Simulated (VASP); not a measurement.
Method: HSE06 screened hybrid, VASP's PBE PAW potentials (set 64) (plane waves; VASP).

The input files of a VASP run on a model of amorphous tellurium (54 atoms, held fixed and not relaxed at this level):

### POSCAR
```
Te54
1
    6.5540449198   -11.1724887036     0.0719979331
    6.4817107279    11.1347624041    -0.2077243139
   -0.1353314560    -0.1716130584    12.6208244431
Te
54
Direct
  0.1838362557   0.5896673198   0.0613045139
  0.4089162456   0.4737510107   0.6952733849
  0.0855734922   0.7588721101   0.3987422103
  0.3855716226   0.4115791440   0.1824722682
  0.3284641862   0.7347438749   0.3081562640
  0.3967721493   0.3466789932   0.4225023443
  0.1402669178   0.2105318856   0.9633784838
  0.5465771825   0.0463632272   0.5579443744
  0.2360844173   0.0325553223   0.3786411632
  0.8193154514   0.2339392843   0.4963465705
  0.5715620308   0.7334024018   0.2389081175
  0.0726982820   0.7472532130   0.1584152764
  0.4058109566   0.0774895931   0.0838181448
  0.9672259385   0.4434041729   0.9575367085
  0.8484054665   0.7508812814   0.4231879140
  0.8672055816   0.0164370622   0.4747697129
  0.6779223623   0.7153508785   0.7106677382
  0.0599189401   0.4462831701   0.7463720584
  0.0718144638   0.8298201667   0.6613151579
  0.6279641198   0.7742674663   0.4712123168
  0.6042797746   0.3188772862   0.4521224803
  0.1225402452   0.0125361925   0.1787171677
  0.8861247392   0.1836917233   0.7418584468
  0.8995921163   0.9239065407   0.9682493393
  0.3451399913   0.6985799255   0.7548185543
  0.8431524658   0.5019923467   0.4379964954
  0.4855356830   0.0194845914   0.3192927399
  0.1366889836   0.2107192182   0.4704106357
  0.1285919972   0.2464929611   0.2148078589
  0.6363494327   0.9166260932   0.7639872800
  0.6874368232   0.4498739041   0.9665797903
  0.9246622700   0.9472907266   0.7140597930
  0.7195450776   0.4579455493   0.1937248357
  0.1550425422   0.2000288326   0.7232858461
  0.1225974713   0.4855578578   0.2651440430
  0.0989541872   0.4059542544   0.5073875813
  0.8967267769   0.1654063958   0.9792148148
  0.6193402012   0.1559946356   0.7816175403
  0.3951735254   0.2616376643   0.9755682194
  0.6350544470   0.6644705093   0.9664695395
  0.8611095017   0.0296772832   0.2304582595
  0.6007632413   0.3722039342   0.7168172521
  0.1546752115   0.8918288680   0.8828370343
  0.3695150229   0.5793146001   0.5075012936
  0.3590487504   0.4873582895   0.9603460561
  0.7851879340   0.7147806293   0.1958437951
  0.6115539465   0.8800164287   0.9987425266
  0.9441777684   0.6863719978   0.9467805263
  0.3206004245   0.8536995936   0.6141133551
  0.8292993953   0.5821242995   0.6955766607
  0.3615799344   0.1441222298   0.7601977528
  0.6578734101   0.1654624924   0.0253927747
  0.7309791790   0.1586644836   0.2609989397
  0.3692014669   0.8540360839   0.9380980485
```

INCAR:
```
SYSTEM = Te54
PREC = Normal
ENCUT = 380
EDIFF = 1E-5
NELM = 50
ALGO = Normal
LREAL = Auto
LASPH = .TRUE.
ISMEAR = 0
SIGMA = 0.05
GGA = PE
LMAXMIX = 4
LWAVE = .FALSE.
LCHARG = .FALSE.
ISYM = 0
NELMIN = 4
HFSCREEN = 0.2
AEXX = 0.25
LHFCALC = .TRUE.
PRECFOCK = Fast
LORBIT = 11
NEDOS = 601
```

KPOINTS:
```
Automatic mesh
0
Gamma
1 1 1
```

POTCAR, in this order: Te (PBE.64 set). Program: vasp_gam. Read from the step before: WAVECAR.

What VASP printed:

OSZICAR:
```
       N       E                     dE             d eps       ncg     rms          rms(c)
DAV:   1    -0.212214007196E+03   -0.21221E+03   -0.45487E+01   392   0.143E+01    0.891E+01
DAV:   2    -0.212440063104E+03   -0.22606E+00   -0.95527E-01   504   0.229E+00    0.582E+01
DAV:   3    -0.212415818784E+03    0.24244E-01   -0.68901E-02   452   0.425E-01    0.370E+01
DAV:   4    -0.212408657709E+03    0.71611E-02   -0.18524E-02   460   0.196E-01    0.228E+01
DAV:   5    -0.212406242821E+03    0.24149E-02   -0.29353E-03   436   0.917E-02    0.139E+01
DAV:   6    -0.212405610957E+03    0.63186E-03   -0.11014E-03   428   0.573E-02    0.846E+00
DAV:   7    -0.212405535724E+03    0.75233E-04   -0.33138E-04   436   0.298E-02    0.509E+00
DAV:   8    -0.212405551725E+03   -0.16002E-04   -0.71787E-05   428   0.156E-02    0.305E+00
DAV:   9    -0.212405582149E+03   -0.30424E-04   -0.21555E-05   252   0.944E-03    0.183E+00
DAV:  10    -0.212405607469E+03   -0.25320E-04   -0.12707E-05   256   0.718E-03    0.109E+00
DAV:  11    -0.212405624671E+03   -0.17202E-04   -0.46080E-06   236   0.444E-03    0.649E-01
DAV:  12    -0.212405635737E+03   -0.11066E-04   -0.27774E-06   236   0.331E-03    0.385E-01
DAV:  13    -0.212405642775E+03   -0.70379E-05   -0.16105E-06   236   0.239E-03
   1 F= -.21240564E+03 E0= -.21240564E+03  d E =-.252008E-12
```

File OUTCAR:
```
------------------------ aborting loop because EDIFF is reached ----------------------------------------
  volume of cell :     1834.48
      direct lattice vectors                 reciprocal lattice vectors
     6.554044920-11.172488704  0.071997933     0.076585315 -0.044577438  0.000215068
     6.481710728 11.134762404 -0.207724314     0.076857560  0.045095717  0.001437328
    -0.135331456 -0.171613058 12.620824443     0.000828092  0.000996524  0.079256556
 POSITION                                       TOTAL-FORCE (eV/Angst)
 -----------------------------------------------------------------------------------
      5.01863      4.50138      0.66446        -0.521435      0.200885      0.266906
      5.65668      0.58717      8.70595         0.114466      0.108527     -0.181885
      5.42568      7.42536      4.88098        -0.036685      0.271310     -0.171019
      5.17010      0.24373      2.24522        -0.337463      0.096940     -0.138528
      6.87346      4.45855      3.76021        -0.110161     -0.083683     -0.074293
      4.79036     -0.64525      5.28888        -0.070666     -0.220710     -0.029936
      2.15355      0.61176     12.12500         0.004203      0.071614      0.016088
      3.80730     -5.68613      7.07144        -0.163959      0.085479      0.095059
      1.70708     -2.34013      4.78900        -0.217374      0.075527     -0.311994
      6.81899     -6.63411      6.27470         0.048117     -0.113261     -0.072078
      8.46741      1.73949      2.90402         0.100190     -0.171366      0.151389
      5.29851      7.48108      1.84934        -0.066557     -0.021114     -0.178071
      3.15063     -3.68547      1.07098         0.374225      0.120224     -0.234721
      9.08367     -6.03345     12.06244         0.353902     -0.194267     -0.017754
     10.37021     -1.19054      5.24609         0.076669     -0.089502     -0.218339
      5.72599     -9.58730      6.05101        -0.086004      0.038165     -0.087339
      8.98366      0.26922      8.86943         0.253164      0.151259     -0.036730
      3.18438      4.17173      9.33144        -0.187958     -0.015465      0.183395
      5.75983      8.32401      8.17914        -0.084712      0.194705      0.328330
      9.07051      1.52450      5.83147        -0.009249     -0.141790     -0.129625
      5.96616     -3.27828      5.68343         0.348668      0.127951      0.043788
      0.86020     -1.26016      2.26178         0.137970      0.068091      0.430495
      6.89794     -7.98217      9.38851         0.158705     -0.013012      0.220888
     11.75343      0.07063     12.09296        -0.018638      0.120389     -0.066931
      6.68791      3.79291      9.40617         0.267241      0.417380     -0.045336
      8.72055     -3.90571      5.48431        -0.415705      0.196804      0.095243
      3.26531     -5.26248      4.06065         0.237423     -0.137017      0.029849
      2.19803      0.73842      5.90304         0.186865      0.260691      0.101232
      2.41142      1.27108      2.66911         0.135478     -0.260096     -0.151356
     10.00858      2.96570      9.49756        -0.061485     -0.200200      0.238836
      7.29064     -2.83702     12.15508         0.034052      0.075187      0.211182
     12.10371      0.09454      8.88182        -0.055794     -0.129141     -0.058603
      7.65798     -2.97324      2.40165         0.291723      0.265097     -0.210015
      2.21480      0.37094      9.09808        -0.064407     -0.063872      0.098254
      3.91487      3.99135      3.25430         0.343992     -0.011247     -0.260801
      3.21116      3.32757      6.32645        -0.043483     -0.327256     -0.100597
      6.81679     -8.34495     12.38870         0.110554     -0.203330     -0.293747
      4.96452     -5.31674      9.87685        -0.008843      0.068466     -0.191027
      4.15382     -1.66922     12.28658        -0.268157     -0.115473     -0.013403
      8.33829      0.13772     12.10534         0.057636      0.293899      0.113363
      5.80492     -9.32984      2.96441         0.115987      0.254539      0.132624
      6.25294     -2.69063      9.01276         0.100890     -0.215094      0.066009
      6.67485      8.05069     10.96801        -0.354919     -0.001941     -0.187049
      6.10809      2.23503      6.31135        -0.110575     -0.193630      0.252459
      5.38217      1.25034     12.04497         0.024329     -0.202586      0.233731
      9.75265     -0.84720      2.37976        -0.317596      0.011789      0.288164
      9.57700      2.79480     12.46618        -0.240701     -0.141690     -0.420003
     10.50892     -3.06871     11.87455         0.302100      0.026227      0.031843
      7.55155      5.81845      7.59637         0.151707     -0.277504      0.228567
      9.11429     -2.90289      8.71754        -0.189224      0.115023     -0.092495
      3.20109     -2.56544      9.59042         0.215672      0.101137      0.304845
      5.38078     -5.51206      0.33347        -0.208060      0.095257      0.040560
      5.78397     -6.44496      3.31369        -0.291898     -0.201469      0.074545
      7.82842      5.22360     11.68875        -0.004223     -0.166849     -0.303970
 -----------------------------------------------------------------------------------
    total drift:                               -0.029480     -0.040849     -0.021673
  FREE ENERGIE OF THE ION-ELECTRON SYSTEM (eV)
  ---------------------------------------------------
  free  energy   TOTEN  =      -212.4056427752 eV

  energy  without entropy=     -212.4056427752  energy(sigma->0) =     -212.40564278

  exchange ACFDT corr.  =         0.00000000  see jH, gK, PRB 81, 115126

 total charge

# of ion       s       p       d       tot
------------------------------------------
    1        1.409   1.833   0.057   3.299
    2        1.397   1.907   0.030   3.334
    3        1.390   1.901   0.041   3.332
    4        1.403   1.875   0.037   3.315
    5        1.394   1.896   0.030   3.319
    6        1.402   1.891   0.039   3.332
    7        1.410   1.881   0.057   3.347
    8        1.407   1.872   0.048   3.327
    9        1.385   1.915   0.032   3.331
   10        1.396   1.888   0.037   3.322
   11        1.400   1.887   0.039   3.326
   12        1.400   1.893   0.039   3.332
   13        1.386   1.927   0.040   3.353
   14        1.395   1.922   0.045   3.362
   15        1.410   1.852   0.051   3.313
   16        1.417   1.845   0.044   3.307
   17        1.416   1.837   0.051   3.303
   18        1.400   1.916   0.037   3.354
   19        1.397   1.899   0.040   3.337
   20        1.400   1.887   0.044   3.331
   21        1.400   1.887   0.044   3.331
   22        1.398   1.865   0.046   3.310
   23        1.415   1.834   0.051   3.299
   24        1.401   1.865   0.038   3.304
   25        1.400   1.873   0.046   3.319
   26        1.402   1.861   0.043   3.306
   27        1.401   1.892   0.037   3.330
   28        1.410   1.875   0.060   3.345
   29        1.420   1.846   0.059   3.325
   30        1.395   1.890   0.042   3.327
   31        1.397   1.912   0.042   3.351
   32        1.418   1.807   0.054   3.278
   33        1.393   1.901   0.033   3.326
   34        1.412   1.870   0.045   3.327
...
```
(Selected blocks of OUTCAR.)
